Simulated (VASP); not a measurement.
These are PBE GGA, VASP's PBE PAW potentials (set 64) (plane waves; VASP) values and carry that method's errors.

VASP input:

KPOINTS:
```
Automatic mesh
0
Gamma
  12 12 1
```

INCAR:
```
SYSTEM=Rh(111) slab
PREC=Normal; ENCUT=400; LREAL=.FALSE.
LASPH=.TRUE.
EDIFF=1E-6; NELM=100; NELMIN=4
ALGO=Normal; LMAXMIX=4
ISMEAR=1; SIGMA=0.1
GGA=PE
LWAVE=.FALSE.; LCHARG=.FALSE.; LORBIT=11
LVHAR=.TRUE.
DIPOL=0.5 0.5 0.5
LDIPOL=.TRUE.; IDIPOL=3
```

**POSCAR**
```
Rh(111) slab
52.3461250
  0.0517335717   0.0000000000   0.0000000000
 -0.0258667858   0.0448025785   0.0000000000
  0.0000000000   0.0000000000   0.5000000031
Rh
5
Cartesian
  0.0258668117   0.0149341779   0.1663022595
 -0.0000000259   0.0298684006   0.2077816750
  0.0000000000   0.0000000000   0.2500000016
  0.0258668117   0.0149341779   0.2922183281
 -0.0000000259   0.0298684006   0.3336977436
```

POTCAR, in this order: Rh_pv (PBE.64 set). Program: vasp_std. Read from the step before: WAVECAR.

Output of the run:

File OSZICAR:
```
       N       E                     dE             d eps       ncg     rms          rms(c)
DAV:   1    -0.346870707793E+02   -0.34687E+02   -0.42070E-04  1992   0.126E-01    0.117E-01
DAV:   2    -0.346953326812E+02   -0.82619E-02   -0.34462E-02  1949   0.119E+00    0.974E-01
DAV:   3    -0.346869092723E+02    0.84234E-02   -0.27073E-02  1998   0.101E+00    0.205E-02
DAV:   4    -0.346869482369E+02   -0.38965E-04   -0.18002E-04  1795   0.794E-02    0.141E-02
DAV:   5    -0.346869486707E+02   -0.43377E-06   -0.15893E-05  1794   0.386E-02    0.614E-03
DAV:   6    -0.346869485285E+02    0.14222E-06   -0.11141E-06   968   0.103E-02
   1 F= -.34686949E+02 E0= -.34688011E+02  d E =0.318727E-02
```

File OUTCAR:
```
------------------------ aborting loop because EDIFF is reached ----------------------------------------
  FORCE on cell =-STRESS in cart. coord.  units (eV):
  Direction    XX          YY          ZZ          XY          YZ          ZX
  --------------------------------------------------------------------------------------
  Total       -2.8752505     -2.8752493     -0.8561622     -0.0000000      0.0000000      0.0000000
  in kB      -27.7132316    -27.7132208     -8.2521584     -0.0000000      0.0000000      0.0000000
  external PRESSURE =     -21.2262036 kB  Pullay stress =       0.0000000 kB
  volume of cell :      166.23
      direct lattice vectors                 reciprocal lattice vectors
     2.708052010  0.000000000  0.000000000     0.369269126  0.213197671  0.000000000
    -1.354026005  2.345241376  0.000000000     0.000000000  0.426395343  0.000000000
     0.000000000  0.000000000 26.173062664     0.000000000  0.000000000  0.038207221
 POSITION                                       TOTAL-FORCE (eV/Angst)
 -----------------------------------------------------------------------------------
      1.35403      0.78175      8.70528         0.000000      0.000000      0.016804
     -0.00000      1.56350     10.87657        -0.000000     -0.000000      0.027867
      0.00000      0.00000     13.08653        -0.000000      0.000000     -0.000000
      1.35403      0.78175     15.29650         0.000000      0.000000     -0.027867
     -0.00000      1.56350     17.46778        -0.000000      0.000000     -0.016804
 -----------------------------------------------------------------------------------
    total drift:                                0.000000      0.000000      0.000000
  FREE ENERGIE OF THE ION-ELECTRON SYSTEM (eV)
  ---------------------------------------------------
  free  energy   TOTEN  =       -34.6869485285 eV

  energy  without entropy=      -34.6901357947  energy(sigma->0) =      -34.68801095

 total charge

# of ion       s       p       d       tot
------------------------------------------
    1        0.392   6.213   7.076  13.681
    2        0.403   6.292   7.052  13.748
    3        0.404   6.289   7.058  13.751
    4        0.403   6.292   7.052  13.748
    5        0.392   6.213   7.076  13.681
--------------------------------------------------
tot          1.994  31.299  35.316  68.608
```
(Selected blocks of OUTCAR.)

The cell is a thin slab with vacuum, built from Rh (fcc): (111) face.
